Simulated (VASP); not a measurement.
All values below come from PBE GGA, VASP's PBE PAW potentials (set 64) (plane waves; VASP).

The input files of a VASP run:

KPOINTS:
```
Automatic mesh
0
Gamma
1 1 1
0 0 0
```

POSCAR:
```
InZn35O36
1.0
  4.9323206922  -8.5430313976   0.0000000000
  4.9323206922   8.5430313976   0.0000000000
  0.0000000000   0.0000000000  10.5847753715
Zn O In
35 36 1
Direct
  0.2222220000   0.1111110000   0.2500000000
  0.1111110000   0.2222220000   0.0000000000
  0.2222220000   0.1111110000   0.7500000000
  0.1111110000   0.2222220000   0.5000000000
  0.2222220000   0.4444440000   0.2500000000
  0.1111110000   0.5555560000   0.0000000000
  0.2222220000   0.4444440000   0.7500000000
  0.1111110000   0.5555560000   0.5000000000
  0.2222220000   0.7777780000   0.2500000000
  0.1111110000   0.8888890000   0.0000000000
  0.2222220000   0.7777780000   0.7500000000
  0.1111110000   0.8888890000   0.5000000000
  0.5555560000   0.1111110000   0.2500000000
  0.4444440000   0.2222220000   0.0000000000
  0.5555560000   0.1111110000   0.7500000000
  0.4444440000   0.2222220000   0.5000000000
  0.5555560000   0.4444440000   0.2500000000
  0.4444440000   0.5555560000   0.0000000000
  0.5555560000   0.4444440000   0.7500000000
  0.5555560000   0.7777780000   0.2500000000
  0.4444440000   0.8888890000   0.0000000000
  0.5555560000   0.7777780000   0.7500000000
  0.4444440000   0.8888890000   0.5000000000
  0.8888890000   0.1111110000   0.2500000000
  0.7777780000   0.2222220000   0.0000000000
  0.8888890000   0.1111110000   0.7500000000
  0.7777780000   0.2222220000   0.5000000000
  0.8888890000   0.4444440000   0.2500000000
  0.7777780000   0.5555560000   0.0000000000
  0.8888890000   0.4444440000   0.7500000000
  0.7777780000   0.5555560000   0.5000000000
  0.8888890000   0.7777780000   0.2500000000
  0.7777780000   0.8888890000   0.0000000000
  0.8888890000   0.7777780000   0.7500000000
  0.7777780000   0.8888890000   0.5000000000
  0.2222220000   0.1111110000   0.4410000000
  0.1111110000   0.2222220000   0.1910000000
  0.2222220000   0.1111110000   0.9410000000
  0.1111110000   0.2222220000   0.6910000000
  0.2230370000   0.4445880000   0.4365480000
  0.1111110000   0.5555560000   0.1910000000
  0.2222220000   0.4444440000   0.9410000000
  0.1111110000   0.5555560000   0.6910000000
  0.2222220000   0.7777780000   0.4410000000
  0.1111110000   0.8888890000   0.1910000000
  0.2222220000   0.7777780000   0.9410000000
  0.1111110000   0.8888890000   0.6910000000
  0.5555560000   0.1111110000   0.4410000000
  0.4444440000   0.2222220000   0.1910000000
  0.5555560000   0.1111110000   0.9410000000
  0.4444440000   0.2222220000   0.6910000000
  0.5520270000   0.4441260000   0.4382520000
  0.4444440000   0.5555560000   0.1910000000
  0.5555560000   0.4444440000   0.9410000000
  0.4470010000   0.5578400000   0.6929260000
  0.5553270000   0.7725700000   0.4416310000
  0.4444440000   0.8888890000   0.1910000000
  0.5555560000   0.7777780000   0.9410000000
  0.4444440000   0.8888890000   0.6910000000
  0.8888890000   0.1111110000   0.4410000000
  0.7777780000   0.2222220000   0.1910000000
  0.8888890000   0.1111110000   0.9410000000
  0.7777780000   0.2222220000   0.6910000000
  0.8888890000   0.4444440000   0.4410000000
  0.7777780000   0.5555560000   0.1910000000
  0.8888890000   0.4444440000   0.9410000000
  0.7777780000   0.5555560000   0.6910000000
  0.8888890000   0.7777780000   0.4410000000
  0.7777780000   0.8888890000   0.1910000000
  0.8888890000   0.7777780000   0.9410000000
  0.7777780000   0.8888890000   0.6910000000
  0.4398020000   0.5552580000   0.4992950000
```

**INCAR**
```
SYSTEM = InZn35O36
PREC = Normal
ENCUT = 400
EDIFF = 1E-5
NELM = 100
ALGO = Fast
LREAL = Auto
LASPH = .TRUE.
ISMEAR = 0
SIGMA = 0.05
GGA = PE
LMAXMIX = 4
LWAVE = .FALSE.
LCHARG = .FALSE.
NELMIN = 4
ISYM = 0
NELECT = 640.0
IBRION = 2
ISIF = 2
NSW = 60
EDIFFG = -0.03
```

POTCAR, in this order: Zn O In (PBE.64 set). Program: vasp_gam.

What VASP printed:

**OSZICAR**
```
...
RMM:   2    -0.319915427047E+03   -0.91057E-01   -0.10123E+00   768   0.184E+00    0.839E-01
RMM:   3    -0.319918466323E+03   -0.30393E-02   -0.11455E-01   769   0.666E-01    0.411E-01
RMM:   4    -0.319917344907E+03    0.11214E-02   -0.13695E-02   776   0.263E-01    0.239E-01
RMM:   5    -0.319916894784E+03    0.45012E-03   -0.37240E-03   771   0.130E-01    0.622E-02
RMM:   6    -0.319916961003E+03   -0.66219E-04   -0.96708E-04   788   0.587E-02    0.387E-02
RMM:   7    -0.319916970035E+03   -0.90321E-05   -0.21402E-04   764   0.271E-02    0.196E-02
RMM:   8    -0.319916974128E+03   -0.40928E-05   -0.40202E-05   545   0.121E-02
   4 F= -.31991697E+03 E0= -.31991697E+03  d E =-.118831E+00
       N       E                     dE             d eps       ncg     rms          rms(c)
DAV:   1    -0.319916994341E+03   -0.24306E-04   -0.16251E-01   848   0.739E-01    0.853E-02
RMM:   2    -0.319917255418E+03   -0.26108E-03   -0.29349E-03   768   0.972E-02    0.444E-02
RMM:   3    -0.319917262887E+03   -0.74691E-05   -0.31748E-04   748   0.346E-02    0.216E-02
RMM:   4    -0.319917259522E+03    0.33644E-05   -0.41624E-05   546   0.131E-02
   5 F= -.31991726E+03 E0= -.31991726E+03  d E =-.119117E+00
       N       E                     dE             d eps       ncg     rms          rms(c)
DAV:   1    -0.319920230079E+03   -0.29672E-02   -0.11893E+01   784   0.658E+00    0.681E-01
RMM:   2    -0.319944696552E+03   -0.24466E-01   -0.26857E-01   768   0.107E+00    0.475E-01
RMM:   3    -0.319946187378E+03   -0.14908E-02   -0.33072E-02   768   0.393E-01    0.240E-01
RMM:   4    -0.319946003238E+03    0.18414E-03   -0.37124E-03   780   0.144E-01    0.161E-01
RMM:   5    -0.319945860445E+03    0.14279E-03   -0.97532E-04   767   0.747E-02    0.711E-02
RMM:   6    -0.319945888198E+03   -0.27753E-04   -0.29490E-04   761   0.320E-02    0.350E-02
RMM:   7    -0.319945877970E+03    0.10229E-04   -0.63460E-05   630   0.171E-02    0.190E-02
RMM:   8    -0.319945881906E+03   -0.39363E-05   -0.22350E-05   494   0.729E-03
   6 F= -.31994588E+03 E0= -.31994588E+03  d E =-.286224E-01
       N       E                     dE             d eps       ncg     rms          rms(c)
DAV:   1    -0.319941878493E+03    0.39995E-02   -0.41644E+00   784   0.389E+00    0.399E-01
RMM:   2    -0.319950367208E+03   -0.84887E-02   -0.93150E-02   768   0.627E-01    0.281E-01
RMM:   3    -0.319950879987E+03   -0.51278E-03   -0.11443E-02   768   0.230E-01    0.141E-01
RMM:   4    -0.319950812655E+03    0.67332E-04   -0.12568E-03   778   0.824E-02    0.969E-02
RMM:   5    -0.319950762976E+03    0.49679E-04   -0.34462E-04   766   0.435E-02    0.405E-02
RMM:   6    -0.319950772882E+03   -0.99063E-05   -0.96585E-05   702   0.188E-02
   7 F= -.31995077E+03 E0= -.31995077E+03  d E =-.335134E-01
       N       E                     dE             d eps       ncg     rms          rms(c)
DAV:   1    -0.319952379964E+03   -0.16170E-02   -0.26864E+00   816   0.314E+00    0.281E-01
RMM:   2    -0.319956621642E+03   -0.42417E-02   -0.46025E-02   768   0.443E-01    0.192E-01
RMM:   3    -0.319956835594E+03   -0.21395E-03   -0.53197E-03   768   0.160E-01    0.995E-02
RMM:   4    -0.319956794107E+03    0.41487E-04   -0.61593E-04   770   0.585E-02    0.625E-02
RMM:   5    -0.319956772763E+03    0.21344E-04   -0.17320E-04   767   0.307E-02    0.240E-02
RMM:   6    -0.319956777346E+03   -0.45828E-05   -0.48668E-05   597   0.136E-02
   8 F= -.31995678E+03 E0= -.31995678E+03  d E =-.600446E-02
       N       E                     dE             d eps       ncg     rms          rms(c)
DAV:   1    -0.319951269348E+03    0.55034E-02   -0.39219E+00   800   0.379E+00    0.337E-01
RMM:   2    -0.319957440928E+03   -0.61716E-02   -0.66995E-02   768   0.534E-01    0.231E-01
RMM:   3    -0.319957752011E+03   -0.31108E-03   -0.77381E-03   768   0.193E-01    0.120E-01
RMM:   4    -0.319957690563E+03    0.61449E-04   -0.89737E-04   770   0.706E-02    0.760E-02
RMM:   5    -0.319957658953E+03    0.31610E-04   -0.25479E-04   767   0.371E-02    0.289E-02
RMM:   6    -0.319957665761E+03   -0.68080E-05   -0.72248E-05   690   0.165E-02
   9 F= -.31995767E+03 E0= -.31995767E+03  d E =-.689288E-02
       N       E                     dE             d eps       ncg     rms          rms(c)
DAV:   1    -0.319957348681E+03    0.31027E-03   -0.50949E-01   848   0.136E+00    0.117E-01
RMM:   2    -0.319958113907E+03   -0.76523E-03   -0.83277E-03   768   0.188E-01    0.800E-02
RMM:   3    -0.319958151821E+03   -0.37913E-04   -0.96015E-04   768   0.677E-02    0.408E-02
RMM:   4    -0.319958143132E+03    0.86882E-05   -0.10531E-04   711   0.237E-02    0.272E-02
RMM:   5    -0.319958138934E+03    0.41981E-05   -0.31364E-05   513   0.126E-02
  10 F= -.31995814E+03 E0= -.31995814E+03  d E =-.736605E-02
       N       E                     dE             d eps       ncg     rms          rms(c)
DAV:   1    -0.319957611321E+03    0.53181E-03   -0.21989E+00   792   0.282E+00    0.251E-01
RMM:   2    -0.319960747374E+03   -0.31361E-02   -0.34390E-02   768   0.375E-01    0.149E-01
RMM:   3    -0.319960894762E+03   -0.14739E-03   -0.40530E-03   768   0.136E-01    0.756E-02
RMM:   4    -0.319960867474E+03    0.27288E-04   -0.44975E-04   772   0.482E-02    0.483E-02
RMM:   5    -0.319960851652E+03    0.15822E-04   -0.12481E-04   732   0.249E-02    0.143E-02
RMM:   6    -0.319960854569E+03   -0.29174E-05   -0.31900E-05   525   0.115E-02
  11 F= -.31996085E+03 E0= -.31996085E+03  d E =-.271564E-02
       N       E                     dE             d eps       ncg     rms          rms(c)
DAV:   1    -0.319960816671E+03    0.34981E-04   -0.39682E-02   872   0.380E-01    0.352E-02
RMM:   2    -0.319960877696E+03   -0.61025E-04   -0.66640E-04   767   0.520E-02    0.212E-02
RMM:   3    -0.319960880787E+03   -0.30913E-05   -0.78794E-05   647   0.190E-02    0.114E-02
RMM:   4    -0.319960880383E+03    0.40437E-06   -0.10044E-05   450   0.767E-03
  12 F= -.31996088E+03 E0= -.31996088E+03  d E =-.274145E-02
       N       E                     dE             d eps       ncg     rms          rms(c)
DAV:   1    -0.319959966660E+03    0.91413E-03   -0.14028E+00   784   0.225E+00    0.191E-01
RMM:   2    -0.319962380457E+03   -0.24138E-02   -0.26428E-02   768   0.329E-01    0.119E-01
RMM:   3    -0.319962525367E+03   -0.14491E-03   -0.33017E-03   768   0.122E-01    0.628E-02
RMM:   4    -0.319962510743E+03    0.14624E-04   -0.34096E-04   766   0.414E-02    0.447E-02
RMM:   5    -0.319962495507E+03    0.15236E-04   -0.10170E-04   697   0.226E-02    0.164E-02
RMM:   6    -0.319962497873E+03   -0.23656E-05   -0.25398E-05   496   0.100E-02
  13 F= -.31996250E+03 E0= -.31996250E+03  d E =-.161749E-02
       N       E                     dE             d eps       ncg     rms          rms(c)
DAV:   1    -0.319961973646E+03    0.52186E-03   -0.37028E-01   808   0.116E+00    0.979E-02
RMM:   2    -0.319962629690E+03   -0.65604E-03   -0.71627E-03   768   0.171E-01    0.628E-02
RMM:   3    -0.319962666865E+03   -0.37174E-04   -0.88223E-04   766   0.631E-02    0.342E-02
RMM:   4    -0.319962662080E+03    0.47846E-05   -0.92402E-05   696   0.216E-02
  14 F= -.31996266E+03 E0= -.31996266E+03  d E =-.178170E-02
       N       E                     dE             d eps       ncg     rms          rms(c)
DAV:   1    -0.319961931718E+03    0.73515E-03   -0.99394E-01   792   0.191E+00    0.149E-01
RMM:   2    -0.319963655211E+03   -0.17235E-02   -0.18491E-02   768   0.274E-01    0.801E-02
RMM:   3    -0.319963759112E+03   -0.10390E-03   -0.22575E-03   768   0.102E-01    0.456E-02
RMM:   4    -0.319963753987E+03    0.51247E-05   -0.24254E-04   745   0.345E-02    0.324E-02
RMM:   5    -0.319963744354E+03    0.96332E-05   -0.64774E-05   671   0.182E-02
  15 F= -.31996374E+03 E0= -.31996374E+03  d E =-.108227E-02
```

OUTCAR:
```
------------------------ aborting loop because EDIFF is reached ----------------------------------------
  FORCE on cell =-STRESS in cart. coord.  units (eV):
  Direction    XX          YY          ZZ          XY          YZ          ZX
  --------------------------------------------------------------------------------------
  Total       -2.3255248     -1.8411904     -5.0274955     -0.0156191     -0.0035133      0.0305586
  in kB       -4.1769243     -3.3070011     -9.0299911     -0.0280538     -0.0063103      0.0548869
  external PRESSURE =      -5.5046388 kB  Pullay stress =       0.0000000 kB
  volume of cell :      892.02
      direct lattice vectors                 reciprocal lattice vectors
     4.932320692 -8.543031398  0.000000000     0.101372160 -0.058527234  0.000000000
     4.932320692  8.543031398  0.000000000     0.101372160  0.058527234  0.000000000
     0.000000000  0.000000000 10.584775371     0.000000000  0.000000000  0.094475316
  FREE ENERGIE OF THE ION-ELECTRON SYSTEM (eV)
  ---------------------------------------------------
  free  energy   TOTEN  =      -319.9637443536 eV

  energy  without entropy=     -319.9637443536  energy(sigma->0) =     -319.96374435

 reached required accuracy - stopping structural energy minimisation
```
(Selected blocks of OUTCAR.)

CONTCAR:
```
InZn35O36
   1.00000000000000
     4.9323206922000002   -8.5430313976000001    0.0000000000000000
     4.9323206922000002    8.5430313976000001    0.0000000000000000
     0.0000000000000000    0.0000000000000000   10.5847753714999993
  Zn              O               In
    35    36     1
Direct
     0.2218463437403244    0.1103476185978590    0.2504916496603164
     0.1100473408107794    0.2198904498772863    0.0004097772931340
     0.2220233700209143    0.1105901032937532    0.7509882652675516
     0.1060806949062118    0.2158263406675430    0.5015701441889245
     0.2177002393746591    0.4421817675407040    0.2432048640341500
     0.1099909300830288    0.5568320758414695    0.0004018372902881
     0.2164081502774609    0.4416191890966734    0.7563551956933691
     0.1059043963227323    0.5567676751044169    0.5015373448667770
     0.2219100269126281    0.7781356803368156    0.2504964319299228
     0.1111643752290061    0.8888894003744492    0.0011407963988185
     0.2220535615974313    0.7781256026581639    0.7510365603452892
     0.1111678699890248    0.8887918166040395    0.5008646631867111
     0.5562653508428949    0.1114696512581731    0.2497722910964479
     0.4433354042063595    0.2200451093039107    0.0005347947242334
     0.5559810888206106    0.1113528402649625    0.7510827046774801
     0.4429249931301266    0.2161155199824838    0.5016463410208025
     0.5576063683143276    0.4422546500403697    0.2436352481214263
     0.4445276277993092    0.5556600318769475    0.0022728937614786
     0.5584526742012049    0.4416218321566059    0.7561318624756688
     0.5577446862351355    0.7819879683171749    0.2437535733807886
     0.4433837982748469    0.8899356218575712    0.0006120323616152
     0.5585508815673821    0.7835426749385839    0.7561166414709076
     0.4431307408302989    0.8934251023324929    0.5016703339452434
     0.8885120656170302    0.1114156017651662    0.2498150016113556
     0.7778142171077869    0.2222548014485868    0.0006698434074421
     0.8888479421001381    0.1114041819293366    0.7510287940130590
     0.7777171760479326    0.2221121498841663    0.5013455383222004
     0.8884978304675731    0.4438334776092842    0.2497672910111155
     0.7799464337333194    0.5566804121789356    0.0005745488738976
     0.8887479974690544    0.4441666877827483    0.7509480971457813
     0.7831347356627270    0.5569130833082928    0.5016390697639845
     0.8897080109588309    0.7781670224601979    0.2504970301928824
     0.7800082934303884    0.8899516847412370    0.0005582686846884
     0.8895614335058248    0.7780763760585647    0.7511717854557816
     0.7834864765927342    0.8929637001341335    0.5018133536790043
     0.2223143637192193    0.1114337214317969    0.4401347952632079
     0.1102141742773962    0.2201669167201905    0.1893660949676538
     0.2219933442342719    0.1104746883269348    0.9396647337372660
     0.1116953102458109    0.2228279133021221    0.6900900812035193
     0.2091379741049943    0.4378850861557509    0.4350494847805240
     0.1102363793723001    0.5567301990356828    0.1893464076427010
     0.2216640130674491    0.4441748787888690    0.9440241330387149
     0.1116321170713062    0.5556260104798614    0.6900880725791345
     0.2225220423843980    0.7774379512035638    0.4401348561340855
     0.1111632722138574    0.8888698888144513    0.1901391871296271
     0.2220637464539644    0.7781744209854977    0.9396975614151993
     0.1111738932488987    0.8889025145570333    0.6896713436705776
     0.5567985513591228    0.1116528475144052    0.4389117133609393
     0.4432859893578119    0.2203066049432960    0.1895007870861209
     0.5560489241575290    0.1113470177490889    0.9397113051316470
     0.4445681826900257    0.2227523737457755    0.6901734911883580
     0.5609728143305678    0.4384008764518648    0.4354337559944892
     0.4442800098189486    0.5554986828104347    0.1946172069937424
     0.5558426336564346    0.4441848866066908    0.9438530649976764
     0.4443303800208426    0.5555403526515480    0.7005303150039394
     0.5613480041104867    0.7893751979557626    0.4355307111080990
     0.4434305562208143    0.8896010239893241    0.1896050785267931
     0.5559268750852138    0.7783845977112465    0.9438018362228895
     0.4446068301048803    0.8885243199452976    0.6902103177473280
     0.8877841124455612    0.1112243055247649    0.4389456619637011
     0.7778198949403087    0.2222635780372796    0.1895295282945622
     0.8886481633556256    0.1113238682313782    0.9396322413980889
     0.7778255219770992    0.2222601118255621    0.6902289640028995
     0.8876487463168331    0.4430203032506026    0.4389037304316359
     0.7795341607518746    0.5567131298898172    0.1895393354375769
     0.8885994127465356    0.4439689450508806    0.9395725717502489
     0.7772977022475110    0.5556147923669110    0.6901876039405962
     0.8885303834499170    0.7775256599904560    0.4401251338202672
     0.7796310317922605    0.8896186008184297    0.1895459704172620
     0.8895455665447939    0.7780693375495800    0.9398064136966765
     0.7774810300346235    0.8885117708299221    0.6903073070510480
     0.4431923659104712    0.5548687231348326    0.4994863335187445
```

At this cut-off the stress carries a Pulay error, which pulls relaxed volumes low. The cell is charged, with a uniform compensating background. The supercell is sampled at Γ alone, which is coarse: total energies, pressure and levels can be off, energies of defects by several tenths of an eV.

The cell is a supercell with a defect, built from ZnO (wurtzite): In_Zn, charge -1. Indium is a shallow donor here, so the two electrons beyond the In³⁺ state fill the bottom of the conduction band and not a level bound to the defect: this is no true localised charge state. The run is not spin-polarised, so no state with unpaired spins was tried.
